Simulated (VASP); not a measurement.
The system is Ga2SbAs.

```
CELL_PARAMETERS angstrom
-5.88585 5.88585 0.00000
-5.88585 0.00000 5.88585
0.00000 5.88585 5.88585
ATOMIC_POSITIONS crystal
Ga 0.00000 0.00000 0.00000
Ga 0.50000 0.00000 0.00000
Ga 0.00000 0.50000 0.00000
Ga 0.00000 0.00000 0.50000
Ga 0.50000 0.50000 0.00000
Ga 0.50000 0.00000 0.50000
Ga 0.00000 0.50000 0.50000
Ga 0.50000 0.50000 0.50000
Sb 0.87500 0.87500 0.37500
Sb 0.37500 0.87500 0.37500
Sb 0.87500 0.37500 0.37500
Sb 0.37500 0.87500 0.87500
As 0.87500 0.87500 0.87500
As 0.37500 0.37500 0.37500
As 0.87500 0.37500 0.87500
As 0.37500 0.37500 0.87500
```

The cell was built by a generator and needn't be a form met in nature.

| Item | Value |
| --- | --- |
| Program | VASP 6.6.1 |
| Task | relaxation of cell and atoms |
| Functional | PBEsol |
| Potentials or basis | VASP PAW PBE potentials, release 64 (Ga_d, Sb, As) |
| Cutoff | 600 eV |
| k mesh | 6 × 6 × 6 |
| Occupations | gaussian, width 0.03 eV |
| Spin | no spin polarisation |

At the start: pressure 0.8 GPa; volume 25.49 Å³/atom.

Task: How do energy, volume and symmetry change on relaxing?

Result: Over 13 steps the energy falls by 29.3 meV/atom and the volume is 25.61 Å³/atom (+0.5 %); space group Ima2 (No. 46, to 0.05 Å).

The path:
```tsv
step	energy change (eV)	largest force (eV/Å)	pressure (GPa)	volume (Å³)
1	0.0000	1.2395	0.79	407.81
2	-0.3695	0.5141	-0.61	415.31
3	-0.4181	0.2259	-1.20	419.19
4	-0.4641	0.0888	0.33	407.62
5	-0.4664	0.0955	0.08	409.62
6	-0.4664	0.0962	-0.02	409.84
7	-0.4685	0.0368	0.00	409.85
8	-0.4690	0.0265	-0.01	409.86
9	-0.4692	0.0109	0.02	409.76
10	-0.4692	0.0110	0.00	409.76
11	-0.4692	0.0118	0.00	409.78
12	-0.4692	0.0124	0.00	409.78
13	-0.4693	0.0075	0.02	409.74
```

Final structure:
```xyz
16
Lattice="-5.8936 5.8936 0.0000 -5.8955 -0.0019 5.8943 0.0019 5.8955 5.8943" Properties=species:S:1:pos:R:3 pbc="T T T"
Ga   -5.8983   11.6805    5.8939
Ga   -3.0535    8.8357    5.8939
Ga   -2.9920    5.8484    8.7859
Ga  -11.7324    8.8952    8.9020
Ga   -5.8484    2.9920    2.8917
Ga   -3.0016    5.8388    3.0077
Ga   -2.9402    3.0555    5.8939
Ga   -5.7849    5.9002    5.8939
Sb  -10.3148    7.3660    7.3642
Sb   -7.3680    4.4192    7.3642
Sb   -7.3675    7.3664    4.4211
Sb   -7.3664    7.3675   10.3154
As  -10.3131   10.3145   10.3171
As   -4.4209    4.4195    4.4228
As   -7.3660   10.3148    7.3647
As   -4.4192    7.3680    7.3647
```

Caveat: the PAW data sets were made with another functional, which shifts forces and pressure a little.

Time and hardware: the PBEsol cell relaxation behind this (16 atoms in its input) took 1.8 h on one NVIDIA H100 GPU, with one MPI rank of AMD EPYC 7R13 (Zen 3). The command was `mpirun -np 1 vasp_std > vasp.out`. The host and GPU were shared with other jobs, which can slow a run.
